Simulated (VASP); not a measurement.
Given:

```xyz
4
Lattice="4.3439 2.1719 2.1719 2.1719 4.3439 2.1719 2.1719 2.1719 4.3439" Properties=species:S:1:pos:R:3 pbc="T T T"
Fe     0.0000     0.0000     0.0000
Fe     4.3439     4.3439     4.3439
O      2.1719     2.1719     2.1719
O      6.5158     6.5158     6.5158
```
Starting moments (μB, in the order of the record's atoms Fe Fe O O): 4.0 -4.0 0.0 0.0.

Method: PBE GGA, VASP's PBE PAW potentials (set 64) (plane waves; VASP). Run with 400 eV cut-off, 7×7×7 Γ-centred mesh, Fermi-Dirac smearing of 0.020 eV, potentials Fe O.

At this cut-off the stress carries a Pulay error, which pulls relaxed volumes low. Energy and stress use the plane-wave basis of the starting cell.

Question: The ions, cell shape and volume are relaxed. What does this cell relax into?

Answer: 
```xyz
4
Lattice="4.4220 2.3817 2.3817 2.3817 4.4220 2.3817 2.3817 2.3817 4.4220" Properties=species:S:1:pos:R:3 pbc="T T T"
Fe     2.3817     2.3817     4.4220
Fe     4.5927     4.5927     4.5927
O      2.2963     2.2963     2.2963
O      6.8890     6.8890     6.8890
```
Space group R-3m (166), at a tolerance of 0.03 Å. The cell ends with 0.00 μB, on the sites 3.40 -3.40 0.00 0.00 μB.

Question: How do energy and volume change from the first to the last step?

Answer: The energy (σ→0) changes by -45.2 meV/atom and the volume by -6.7 %, in 8 ionic steps.

The structure is a typed FeO crystal. This run relaxes it. Symmetry was kept, so distortions that lower it aren't found. The k-mesh is coarse (spacing up to 0.36 per Å, 2π included), so the numbers may not be converged in it. The run is one of a series of settings (EDIFFG = -0.01, IBRION = 2, ISIF = 3, NSW = 50 against the base run), some of them coarse on purpose.
